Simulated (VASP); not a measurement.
Computed with PBE GGA, VASP's PBE PAW potentials (set 64) (plane waves; VASP).

A VASP calculation is set up with these files.

KPOINTS:
```
kpoints
0
gamma
  9 9 5
```

### INCAR
```
! general
SYSTEM   =  HfS2
PREC     =  Normal
ENCUT    =  400   ! plane-wave cut-off (eV)
LREAL    =  .FALSE.   ! projection in real space or not
LASPH    =  .TRUE.   ! aspherical one-centre terms

! electronic loop
EDIFF    =  1E-5
NELM     =  100   ! most electronic steps
NELMIN   =  4
ALGO     =  Fast   ! Davidson, then RMM-DIIS
LMAXMIX  =  6   ! l cut-off of mixed one-centre charges

! smearing
ISMEAR   =  0
SIGMA    =  0.05   ! width (eV)

! functional
GGA      =  PE

! ions
IBRION   =  2   ! conjugate gradients
NSW      =  20   ! most ionic steps
ISIF     =  2   ! forces and stress, cell fixed
EDIFFG   =  -0.03   ! ionic stop

! output
LWAVE    =  .FALSE.
LCHARG   =  .FALSE.
```

### POSCAR
```
HfS2
1
    3.6477352468     0.0000000000     0.0000000000
   -1.8238676233     3.1590311713     0.0000000000
    0.0000000000     0.0000000000     6.6236038014
Hf S
1 2
Direct
  0.0000000000   0.0000000000   0.0000000000
  0.3333330000   0.6666670000   0.2500000000
  0.6666670000   0.3333330000   0.7500000000
```

POTCAR, in this order: Hf_pv S (PBE.64 set). Program: vasp_std.

The run wrote:

### OSZICAR
```
       N       E                     dE             d eps       ncg     rms          rms(c)
DAV:   1     0.746919269233E+02    0.74692E+02   -0.96538E+03  1596   0.104E+03
DAV:   2    -0.199124750275E+02   -0.94604E+02   -0.92646E+02  1956   0.221E+02
DAV:   3    -0.245031943656E+02   -0.45907E+01   -0.45822E+01  2040   0.459E+01
DAV:   4    -0.245627365446E+02   -0.59542E-01   -0.59513E-01  2100   0.600E+00
DAV:   5    -0.245642319459E+02   -0.14954E-02   -0.14951E-02  2077   0.843E-01    0.383E+01
RMM:   6    -0.224571423844E+02    0.21071E+01   -0.54529E+00  1582   0.106E+01    0.290E+01
RMM:   7    -0.225632932306E+02   -0.10615E+00   -0.36997E+00  1713   0.100E+01    0.917E+00
RMM:   8    -0.224473435391E+02    0.11595E+00   -0.46716E-01  1553   0.445E+00    0.126E+00
RMM:   9    -0.224340937891E+02    0.13250E-01   -0.75735E-02  1571   0.164E+00    0.684E-01
RMM:  10    -0.224317481122E+02    0.23457E-02   -0.16673E-02  1665   0.762E-01    0.424E-01
RMM:  11    -0.224313594410E+02    0.38867E-03   -0.28452E-03  1780   0.319E-01    0.241E-01
RMM:  12    -0.224312160881E+02    0.14335E-03   -0.12534E-03  1666   0.188E-01    0.916E-02
RMM:  13    -0.224312277658E+02   -0.11678E-04   -0.33647E-04  1736   0.108E-01    0.658E-02
RMM:  14    -0.224312083336E+02    0.19432E-04   -0.63955E-05  1324   0.479E-02    0.242E-02
RMM:  15    -0.224312114215E+02   -0.30879E-05   -0.13839E-05   972   0.252E-02
   1 F= -.22431211E+02 E0= -.22431211E+02  d E =-.224312E+02
       N       E                     dE             d eps       ncg     rms          rms(c)
DAV:   1    -0.227034003529E+02   -0.27219E+00   -0.25600E+01  1528   0.251E+01    0.634E+00
RMM:   2    -0.227850763019E+02   -0.81676E-01   -0.10812E+00  1500   0.680E+00    0.302E+00
RMM:   3    -0.228018882588E+02   -0.16812E-01   -0.18543E-01  1540   0.299E+00    0.198E+00
RMM:   4    -0.228018785986E+02    0.96602E-05   -0.26793E-02  1514   0.121E+00    0.580E-01
RMM:   5    -0.228025655404E+02   -0.68694E-03   -0.74547E-03  1555   0.593E-01    0.910E-02
RMM:   6    -0.228026781964E+02   -0.11266E-03   -0.21824E-03  1646   0.278E-01    0.143E-01
RMM:   7    -0.228026916171E+02   -0.13421E-04   -0.34003E-04  1500   0.102E-01    0.607E-02
RMM:   8    -0.228026929413E+02   -0.13242E-05   -0.56817E-05  1277   0.436E-02
   2 F= -.22802693E+02 E0= -.22802693E+02  d E =-.371482E+00
       N       E                     dE             d eps       ncg     rms          rms(c)
DAV:   1    -0.228379184617E+02   -0.35227E-01   -0.24005E+01  1514   0.244E+01    0.659E+00
RMM:   2    -0.229139274000E+02   -0.76009E-01   -0.10010E+00  1500   0.664E+00    0.321E+00
RMM:   3    -0.229289082771E+02   -0.14981E-01   -0.17098E-01  1531   0.291E+00    0.188E+00
RMM:   4    -0.229291623804E+02   -0.25410E-03   -0.26153E-02  1534   0.119E+00    0.574E-01
RMM:   5    -0.229297206495E+02   -0.55827E-03   -0.68443E-03  1558   0.574E-01    0.118E-01
RMM:   6    -0.229298403638E+02   -0.11971E-03   -0.17830E-03  1680   0.264E-01    0.142E-01
RMM:   7    -0.229298488680E+02   -0.85042E-05   -0.25470E-04  1450   0.957E-02    0.463E-02
RMM:   8    -0.229298529673E+02   -0.40993E-05   -0.44931E-05  1173   0.384E-02
   3 F= -.22929853E+02 E0= -.22929853E+02  d E =-.498642E+00
```

**OUTCAR**
```
------------------------ aborting loop because EDIFF is reached ----------------------------------------
  FORCE on cell =-STRESS in cart. coord.  units (eV):
  Direction    XX          YY          ZZ          XY          YZ          ZX
  --------------------------------------------------------------------------------------
  Total       -0.1032597     -0.1032597     -0.0440615     -0.0000000      0.0000000     -0.0000000
  in kB       -2.1675534     -2.1675531     -0.9249076     -0.0000000      0.0000000     -0.0000000
  external PRESSURE =      -1.7533380 kB  Pullay stress =       0.0000000 kB
  volume of cell :       76.33
      direct lattice vectors                 reciprocal lattice vectors
     3.647735247  0.000000000  0.000000000     0.274142703  0.158276374  0.000000000
    -1.823867623  3.159031171  0.000000000     0.000000000  0.316552749  0.000000000
     0.000000000  0.000000000  6.623603801     0.000000000  0.000000000  0.150975214
  FREE ENERGIE OF THE ION-ELECTRON SYSTEM (eV)
  ---------------------------------------------------
  free  energy   TOTEN  =       -22.9298529673 eV

  energy  without entropy=      -22.9298529673  energy(sigma->0) =      -22.92985297

 reached required accuracy - stopping structural energy minimisation
```
(Selected blocks of OUTCAR.)

**CONTCAR**
```
HfS2
   1.00000000000000
     3.6477352467999999    0.0000000000000000    0.0000000000000000
    -1.8238676233000000    3.1590311713000001    0.0000000000000000
     0.0000000000000000    0.0000000000000000    6.6236038013999998
  Hf              S
     1     2
Direct
     0.0000000000000000    0.0000000000000000    0.0000000000000000
     0.3333330000000032    0.6666669999999968    0.2180304895268508
     0.6666669999999968    0.3333330000000032    0.7819695104731493
```

Without a dispersion term in the relaxation, distances and binding between the weakly bound layers, chains or molecules are unreliable, and so is what depends on them.

The compound is HfS2 in the 1T layered structure. This run relaxes the ions in a fixed cell. Symmetry was kept, so distortions that lower it aren't found.
